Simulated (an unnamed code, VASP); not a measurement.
# Cross-check of Y11Al5Si14O52 (amorphous 64SiO2-25Y2O3-11Al2O3 (mol %)) between VASP and the unnamed code, part 2 of 2

One calculation is typed for both programs; each brings its own data sets. How far apart do they land? Of the first pair: The structure shown is the start of the unnamed-code relaxation below; VASP solves that cell, so the two are compared at the walk's first step.

VASP 6.6.1 and the unnamed code.

So far: The structure; the unnamed code: relaxation, LDA.

## Step 3: VASP: single point, LDA, start cell, pair 1

Level of this step: LDA; plane waves and PAW (Si, Y_sv, Al, O) (VASP).

The same cell, functional (in two slightly different forms) and mesh now go to VASP, with its own data sets.

Lines of VASP's logs that name or quote its potential files are left out.

INCAR

```
SYSTEM = Y11Al5Si14O52
PREC = Accurate
ENCUT = 520
EDIFF = 1E-06
NELM = 120
ISMEAR = 0
SIGMA = 0.01
LREAL = Auto
ALGO = Normal
GGA = PW92
NBANDS = 618
LASPH = .TRUE.
LORBIT = 11
LWAVE = .FALSE.
LCHARG = .FALSE.
ISIF = 2
GGA_COMPAT = .FALSE.
EFERMI = MIDGAP
```

POSCAR

```
Y11Al5Si14O52
1.0
   13.0655400000     -0.0567300000      0.0258500000
   -0.0567300000     12.3830200000      0.2279400000
    0.0258500000      0.2279400000     13.4529300000
Si Y Al O
28 22 10 104
Direct
    0.8277418865      0.7515738754      0.3768687656
    0.4690232024      0.4840977930      0.1439634711
    0.0166522269      0.0593787578      0.0695636375
    0.7357105154      0.5627903490      0.5211578036
    0.2334019573      0.7500017486      0.2485489154
    0.2968524591      0.2192573238      0.7079609312
    0.6340415226      0.0427988798      0.2140466389
    0.7092695271      0.5051982370      0.1226506417
    0.3488207732      0.2672915829      0.4190207293
    0.4128108620      0.9439232234      0.4816995985
    0.2725095502      0.5933266495      0.4864600315
    0.0927491568      0.0862420444      0.6682666469
    0.3718516708      0.1338162381      0.9109677640
    0.4655792416      0.0691311648      0.6451685260
    0.6554689947      0.6699314741      0.2610770997
    0.1932396596      0.4467918694      0.6717988584
    0.5720988884      0.4031269284      0.8428812528
    0.0463021203      0.3187799632      0.0279374371
    0.4208397745      0.6982661940      0.0198736257
    0.4351212865      0.7833918090      0.6788101764
    0.8883194464      0.1979410795      0.7255682036
    0.7945805865      0.1918390488      0.5090364924
    0.3191896887      0.5168118675      0.3146263936
    0.8249961983      0.9635178685      0.7674870519
    0.7826010765      0.0961826327      0.0406488321
    0.0392434664      0.6854718696      0.6015372932
    0.1692891303      0.3565884103      0.2156811277
    0.6576819356      0.8192301511      0.6965295740
    0.9605702347      0.6071028343      0.0260007477
    0.9558993224      0.9458000491      0.5228009318
[... 128 atom lines left out ...]
    0.6053822614      0.3306378935      0.3292431661
    0.7047901274      0.9246163812      0.7578292697
    0.9295290952      0.7162573479      0.3185185661
    0.8449209428      0.2645769478      0.4201576255
    0.4917413083      0.1091798602      0.8985702022
    0.6513364399      0.8337268620      0.5777569089
```

KPOINTS

```
Automatic mesh
0
Gamma
1 1 1
0 0 0
```

Potentials, in the order of the species: Si, Y_sv, Al and O (LDA family, release 64).

The run is started by

```bash
$ export OMP_NUM_THREADS=3
$ mpirun -np 1 vasp_gam
```

Numbers of over 12 decimals in the logs are rounded to 6 here.

What it wrote:

```text
[banner, memory and clock lines left out]
running    1 mpi-ranks, on    1 nodes
[...]
Offloading initialized ...    1 GPUs detected
[...]
|                                                                             |
|               ----> ADVICE to this user running VASP <----                  |
|                                                                             |
|     You enforced a specific xc type in the INCAR file but a different       |
|     [... a line on the potential file left out ...]
|     I HOPE YOU KNOW WHAT YOU ARE DOING!                                     |
|                                                                             |

 LDA part: xc-table for (Slater(with rela. corr.)+PW92), standard interpolation
 POSCAR, INCAR and KPOINTS ok, starting setup
[...]
entering main loop
       N       E                     dE             d eps       ncg     rms          rms(c)
DAV:   1     0.101333336251E+05    0.10133E+05   -0.60190E+05  1236   0.166E+03
DAV:   2    -0.704341794837E+03   -0.10838E+05   -0.10432E+05  1510   0.437E+02
DAV:   3    -0.162958882897E+04   -0.92525E+03   -0.91940E+03  1456   0.130E+02
DAV:   4    -0.168179941136E+04   -0.52211E+02   -0.52086E+02  1848   0.236E+01
[...]
DAV:  18    -0.146651365633E+04    0.12408E-04   -0.91332E-05  1560   0.248E-02    0.177E-02
DAV:  19    -0.146651365249E+04    0.38389E-05   -0.69900E-05  1496   0.145E-02    0.960E-03
DAV:  20    -0.146651365209E+04    0.39758E-06   -0.73465E-06  1424   0.392E-03
   1 F= -.14665137E+04 E0= -.14665137E+04  d E =0.000000E+00
```

OUTCAR, selected parts (step 3):

```text
  Total      -64.6433632    -63.1585144    -64.1935272      1.7561092      0.1910581      0.5799800
  in kB      -47.6002906    -46.5069187    -47.2690528      1.2931151      0.1406861      0.4270696
  external PRESSURE =     -47.1254207 kB  Pullay stress =       0.0000000 kB

  FREE ENERGIE OF THE ION-ELECTRON SYSTEM (eV)
  ---------------------------------------------------
  free  energy   TOTEN  =     -1466.5136520927 eV

  energy  without entropy=    -1466.5136520927  energy(sigma->0) =    -1466.51365209

[... 3 further parts left out ...]
[key lines of the parts left out:]
E-fermi :   3.8554
```

The run ends at a pressure of -4.71 GPa, with forces up to 0.48 eV/Å.

## Step 4: Comparison

Known differences besides the potentials themselves: the two LDA forms differ slightly; fixed occupations in the unnamed code, narrow Gaussian smearing in VASP; the cutoff is 420 eV in the unnamed code and 520 eV in VASP (PREC = Accurate, projectors in real space); VASP's log shows a relativistic correction to its local exchange, the unnamed code's none. Total energies have different zeros and are not compared.

Forces on 7 of the 164 atoms, those with the largest forces and the largest differences (eV/Å; atoms numbered as in POSCAR):

| atom | unnamed code x, y, z | VASP x, y, z |
| --- | --- | --- |
| O72 | -0.008, 0.221, 0.513 | -0.010, 0.191, 0.446 |
| O116 | -0.192, 0.121, 0.461 | -0.126, 0.085, 0.395 |
| O120 | -0.005, 0.473, -0.078 | 0.023, 0.400, -0.078 |
| O126 | 0.451, -0.331, -0.040 | 0.346, -0.305, -0.042 |
| O136 | 0.003, -0.387, -0.246 | -0.019, -0.293, -0.235 |
| O151 | 0.262, 0.351, 0.201 | 0.215, 0.311, 0.152 |
| O164 | -0.123, -0.186, 0.462 | -0.129, -0.176, 0.361 |

The forces differ by 29 meV/Å r.m.s., which is 21.5 % of the r.m.s. force of 0.137 eV/Å (both taken over all components).

## Step 5: unnamed code: relaxation, LDA

This run makes the geometry at which the two programs are then compared.

The structure compared here is the end of the unnamed-code relaxation.

This is the run of step 2 again, met here at its other cell.

## Step 6: VASP: single point, LDA, relaxed atoms in a fixed cell, pair 2

The same cell, functional (in two slightly different forms) and mesh now go to VASP, with its own data sets.

INCAR: that of step 3 with these lines changed.

```diff
@@ -2,3 +2,3 @@
 PREC = Accurate
-ENCUT = 520
+ENCUT = 600
 EDIFF = 1E-06
```

POSCAR

```
Y11Al5Si14O52
1.0
   13.0655400000     -0.0567300000      0.0258500000
   -0.0567300000     12.3830200000      0.2279400000
    0.0258500000      0.2279400000     13.4529300000
Si Y Al O
28 22 10 104
Direct
    0.8282600000      0.7530100000      0.3775000000
    0.4685400000      0.4830500000      0.1448100000
    0.0171400000      0.0645000000      0.0724600000
    0.7380000000      0.5654400000      0.5214300000
    0.2323600000      0.7489800000      0.2467000000
    0.2957400000      0.2194500000      0.7086800000
    0.6333600000      0.0421900000      0.2121900000
    0.7082300000      0.5054200000      0.1254400000
    0.3485900000      0.2674800000      0.4166100000
    0.4120700000      0.9399500000      0.4829400000
    0.2695200000      0.5901600000      0.4846500000
    0.0912200000      0.0876400000      0.6697800000
    0.3737900000      0.1332100000      0.9100300000
    0.4608200000      0.0703300000      0.6431300000
    0.6547400000      0.6669700000      0.2669300000
    0.1929400000      0.4466800000      0.6716100000
    0.5719300000      0.4025600000      0.8407700000
    0.0472300000      0.3223700000      0.0293700000
    0.4204700000      0.6947300000      0.0204300000
    0.4362400000      0.7801400000      0.6788200000
    0.8848300000      0.1946900000      0.7249800000
    0.7941200000      0.1931600000      0.5094800000
    0.3180500000      0.5153600000      0.3143500000
    0.8244400000      0.9606300000      0.7649600000
    0.7854400000      0.1033600000      0.0395900000
    0.0381100000      0.6868800000      0.6020700000
    0.1703300000      0.3567600000      0.2150900000
    0.6581600000      0.8157000000      0.6972300000
    0.9623700000      0.6076400000      0.0236800000
    0.9557400000      0.9471200000      0.5220100000
[... 128 atom lines left out ...]
    0.6072100000      0.3321200000      0.3323400000
    0.7057900000      0.9204900000      0.7555000000
    0.9287400000      0.7183100000      0.3178800000
    0.8454700000      0.2675800000      0.4232100000
    0.4920700000      0.1078000000      0.8957400000
    0.6531800000      0.8303100000      0.5794300000
```

KPOINTS is that of step 3.

What it wrote:

```text
[banner, memory and clock lines left out]
running    1 mpi-ranks, on    1 nodes
[...]
Offloading initialized ...    1 GPUs detected
[...]
[... a notice as in an earlier step ...]

 LDA part: xc-table for (Slater(with rela. corr.)+PW92), standard interpolation
 POSCAR, INCAR and KPOINTS ok, starting setup
[...]
entering main loop
       N       E                     dE             d eps       ncg     rms          rms(c)
DAV:   1     0.107940541323E+05    0.10794E+05   -0.65201E+05  1236   0.186E+03
DAV:   2    -0.655514001779E+03   -0.11450E+05   -0.11039E+05  1526   0.461E+02
DAV:   3    -0.163106357650E+04   -0.97555E+03   -0.96927E+03  1464   0.136E+02
DAV:   4    -0.168534691225E+04   -0.54283E+02   -0.54152E+02  1824   0.245E+01
[...]
DAV:  18    -0.146727751550E+04    0.12279E-04   -0.82067E-05  1560   0.253E-02    0.176E-02
DAV:  19    -0.146727751283E+04    0.26711E-05   -0.75126E-05  1488   0.142E-02    0.117E-02
DAV:  20    -0.146727751226E+04    0.57124E-06   -0.61756E-06  1336   0.355E-03
   1 F= -.14672775E+04 E0= -.14672775E+04  d E =0.000000E+00
```

Parts of OUTCAR (step 6):

```text
  Total      -32.3250583    -26.9908507    -29.5857970      4.5979744      1.8777240      2.4955528
  in kB      -23.8026317    -19.8747756    -21.7855703      3.3857291      1.3826664      1.8376061
  external PRESSURE =     -21.8209925 kB  Pullay stress =       0.0000000 kB

  FREE ENERGIE OF THE ION-ELECTRON SYSTEM (eV)
  ---------------------------------------------------
  free  energy   TOTEN  =     -1467.2775122615 eV

  energy  without entropy=    -1467.2775122615  energy(sigma->0) =    -1467.27751226

[... 1 part as in an earlier step ...]

[... 2 further parts left out ...]
[key lines of the parts left out:]
E-fermi :   3.8723
```

The run ends at a pressure of -2.18 GPa, with forces up to 0.12 eV/Å.

## Step 7: Side by side

What differs besides the data sets and the points named for the pairs above, as far as they apply: the cutoff is 420 eV in the unnamed code and 600 eV in VASP (PREC = Accurate, projectors in real space). Total energies have different zeros and are not compared.

Both answers:

| quantity | unnamed code | VASP | difference |
| --- | --- | --- | --- |
| pressure (GPa) | -2.28 | -2.18 | -0.09 |
| gap on the k mesh (eV) | 3.838 | 3.833 | +0.006 |

Forces on 7 of the 164 atoms, those with the largest forces and the largest differences (eV/Å; atoms numbered as in POSCAR):

| atom | unnamed code x, y, z | VASP x, y, z |
| --- | --- | --- |
| Si16 | 0.011, -0.006, 0.003 | 0.106, -0.012, -0.011 |
| Si28 | -0.025, 0.001, -0.003 | -0.017, 0.012, 0.092 |
| Al52 | 0.006, 0.009, 0.004 | -0.055, -0.026, 0.072 |
| O108 | -0.004, -0.005, 0.003 | -0.092, -0.015, -0.004 |
| O126 | 0.000, -0.002, 0.001 | -0.095, 0.023, 0.001 |
| O136 | 0.003, 0.020, 0.003 | -0.018, 0.115, 0.017 |
| O164 | 0.002, 0.002, -0.003 | -0.001, 0.013, -0.094 |

The forces differ by 28 meV/Å r.m.s., where the r.m.s. force is 0.008 eV/Å in the unnamed code and 0.029 eV/Å in VASP: the atoms lie near their places of rest in the unnamed code, so a percentage would say little (all taken over all components). A gap on the mesh is an upper bound, since the band edges may lie between its points.

## Step 8: Outcome

```yaml
r_m_s_force_difference_single_point_lda_start_cell_pair_1: 29 meV/Å
r_m_s_force_difference_single_point_lda_relaxed_atoms_in_a_fixed_cell_pair_2: 28 meV/Å
```

**Reading.** The r.m.s. force difference is 29 meV/Å (single point, LDA, start cell, pair 1), beyond the 12 meV/Å picked in this series as the mark of a large difference. What causes the difference of the single point, LDA, start cell, pair 1 pair stays open here. What causes the difference of the single point, LDA, relaxed atoms in a fixed cell, pair 2 pair stays open here. How closely two codes agree says nothing of how well the functional describes the real material.

[Lines on the potential files, build, host, timing and source positions are cut from VASP's logs without a mark.]

[Logs are printed without paths, hosts, clocks, repeated set-up lines and the standing remarks that a program may print on its own settings, such as how far it seeks lower states.]

[Hosts, paths, dates, database ids (printed as entryN), source tags and the programs' standing remarks are cut or masked in the printed files.]

[VASP runs that did not converge can be left out without a line of their own.]
